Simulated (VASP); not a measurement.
Output of a VASP run:

**OSZICAR**
```
...
DAV:   2    -0.115712709716E+03   -0.16593E-05   -0.79516E-06   848   0.189E-02    0.222E-03
DAV:   3    -0.115712712196E+03   -0.24800E-05   -0.36080E-06   805   0.993E-03    0.183E-03
DAV:   4    -0.115712713112E+03   -0.91640E-06   -0.39888E-07   861   0.379E-03
   5 F= -.11571271E+03 E0= -.11571271E+03  d E =-.115568E-01
       N       E                     dE             d eps       ncg     rms          rms(c)
DAV:   1    -0.115714629112E+03   -0.19169E-02   -0.62378E-01  1270   0.396E+00    0.108E-01
DAV:   2    -0.115715613158E+03   -0.98405E-03   -0.13890E-02  1397   0.568E-01    0.716E-02
DAV:   3    -0.115715480366E+03    0.13279E-03   -0.45322E-04  1362   0.129E-01    0.539E-02
DAV:   4    -0.115715373290E+03    0.10708E-03   -0.19419E-04  1288   0.855E-02    0.264E-02
DAV:   5    -0.115715318076E+03    0.55214E-04   -0.10719E-04  1276   0.102E-01    0.178E-02
DAV:   6    -0.115715307352E+03    0.10724E-04   -0.15868E-04  1501   0.103E-01    0.942E-03
DAV:   7    -0.115715313390E+03   -0.60381E-05   -0.71702E-05  1354   0.368E-02
   6 F= -.11571531E+03 E0= -.11571531E+03  d E =-.260028E-02
       N       E                     dE             d eps       ncg     rms          rms(c)
DAV:   1    -0.115715340717E+03   -0.33364E-04   -0.35547E-02  1282   0.946E-01    0.261E-02
DAV:   2    -0.115715393622E+03   -0.52905E-04   -0.76419E-04  1456   0.134E-01    0.159E-02
DAV:   3    -0.115715385837E+03    0.77850E-05   -0.28921E-05  1296   0.345E-02    0.122E-02
DAV:   4    -0.115715380471E+03    0.53663E-05   -0.84672E-06   928   0.201E-02
   7 F= -.11571538E+03 E0= -.11571538E+03  d E =-.266736E-02
       N       E                     dE             d eps       ncg     rms          rms(c)
DAV:   1    -0.115715970671E+03   -0.58483E-03   -0.31230E-01  1288   0.283E+00    0.745E-02
DAV:   2    -0.115716498077E+03   -0.52741E-03   -0.65253E-03  1413   0.376E-01    0.512E-02
DAV:   3    -0.115716425963E+03    0.72114E-04   -0.85581E-05  1432   0.780E-02    0.345E-02
DAV:   4    -0.115716358789E+03    0.67174E-04   -0.23823E-04  1440   0.136E-01    0.135E-02
DAV:   5    -0.115716366947E+03   -0.81580E-05   -0.13188E-04  1421   0.543E-02    0.168E-02
DAV:   6    -0.115716368573E+03   -0.16256E-05   -0.26437E-06   917   0.779E-03
   8 F= -.11571637E+03 E0= -.11571637E+03  d E =-.988102E-03
       N       E                     dE             d eps       ncg     rms          rms(c)
DAV:   1    -0.115716379491E+03   -0.12543E-04   -0.21976E-02  1288   0.752E-01    0.195E-02
DAV:   2    -0.115716413011E+03   -0.33520E-04   -0.48083E-04  1448   0.103E-01    0.171E-02
DAV:   3    -0.115716405616E+03    0.73952E-05   -0.76758E-06   992   0.249E-02    0.119E-02
DAV:   4    -0.115716397833E+03    0.77831E-05   -0.25547E-05  1168   0.485E-02
   9 F= -.11571640E+03 E0= -.11571640E+03  d E =-.101736E-02
       N       E                     dE             d eps       ncg     rms          rms(c)
DAV:   1    -0.115716436149E+03   -0.30533E-04   -0.10996E-01  1320   0.165E+00    0.406E-02
DAV:   2    -0.115716593977E+03   -0.15783E-03   -0.19943E-03  1344   0.206E-01    0.242E-02
DAV:   3    -0.115716572847E+03    0.21131E-04   -0.28507E-05  1103   0.356E-02    0.164E-02
DAV:   4    -0.115716557223E+03    0.15623E-04   -0.49863E-05  1188   0.453E-02    0.521E-03
DAV:   5    -0.115716558601E+03   -0.13780E-05   -0.16345E-05   879   0.210E-02
  10 F= -.11571656E+03 E0= -.11571656E+03  d E =-.160769E-03
```

File OUTCAR:
```
------------------------ aborting loop because EDIFF is reached ----------------------------------------
  FORCE on cell =-STRESS in cart. coord.  units (eV):
  Direction    XX          YY          ZZ          XY          YZ          ZX
  --------------------------------------------------------------------------------------
  Total        5.6322781    -11.4664724     -2.1054782      0.0000000      0.0000000      0.0000000
  in kB       23.4700193    -47.7814345     -8.7736459      0.0000000      0.0000000      0.0000000
  external PRESSURE =     -11.0283537 kB  Pullay stress =       0.0000000 kB
  volume of cell :      384.49
      direct lattice vectors                 reciprocal lattice vectors
     3.003046202  0.000000000  0.000000000     0.332995210  0.000000000  0.000000000
     0.000000000  4.246948024  0.000000000     0.000000000  0.235463207  0.000000000
     0.000000000  0.000000000 30.146872782     0.000000000  0.000000000  0.033170936
  FREE ENERGIE OF THE ION-ELECTRON SYSTEM (eV)
  ---------------------------------------------------
  free  energy   TOTEN  =      -115.7165586014 eV

  energy  without entropy=     -115.7165586014  energy(sigma->0) =     -115.71655860

 reached required accuracy - stopping structural energy minimisation
```
(Selected blocks of OUTCAR.)

**POSCAR**
```
MgO(110) slab
1
    3.0030462020     0.0000000000     0.0000000000
    0.0000000000     4.2469480236    -0.0000000000
   -0.0000000000    -0.0000000000    30.1468727820
Mg O
10 10
Direct
  0.0000000000   0.0000000000   0.2758690000
  0.5000000000   0.5000000000   0.3256760000
  0.0000000000   0.0000000000   0.3754830000
  0.5000000000   0.5000000000   0.4252900000
  0.0000000000   0.0000000000   0.4750970000
  0.5000000000   0.5000000000   0.5249030000
  0.0000000000   0.0000000000   0.5747100000
  0.5000000000   0.5000000000   0.6245170000
  0.0000000000   0.0000000000   0.6743240000
  0.5000000000   0.5000000000   0.7241310000
  0.5000000000   0.0000000000   0.3256760000
  0.0000000000   0.5000000000   0.2758690000
  0.5000000000   0.0000000000   0.4252900000
  0.0000000000   0.5000000000   0.3754830000
  0.5000000000   0.0000000000   0.5249030000
  0.0000000000   0.5000000000   0.4750970000
  0.5000000000   0.0000000000   0.6245170000
  0.0000000000   0.5000000000   0.5747100000
  0.5000000000   0.0000000000   0.7241310000
  0.0000000000   0.5000000000   0.6743240000
```

### Question
Reconstruct the remaining input files.

### Answer
This is not unique; one that fits is the input of the run itself, PBE GGA, plane waves, VASP's PBE PAW potentials (set 64).

File KPOINTS:
```
Regular mesh
0
gamma
7 5 1
0 0 0
```

INCAR:
```
ALGO=Normal
DIPOL=0.5 0.5 0.5
EDIFF=1E-5
EDIFFG=-0.03
ENCUT=450
GGA=PE
IBRION=2
IDIPOL=3
ISIF=2
ISMEAR=0
LASPH=.TRUE.
LCHARG=.FALSE.
LDIPOL=.TRUE.
LREAL=Auto
LWAVE=.TRUE.
NELM=100
NELMIN=4
NSW=50
PREC=Normal
SIGMA=0.05
SYSTEM=MgO(110) slab
```

POTCAR, in this order: Mg O (PBE.64 set). Program: vasp_std.

At this cut-off the stress carries a Pulay error, which pulls relaxed volumes low.

The cell is a thin slab with vacuum, built from MgO (rock salt): (110) face.
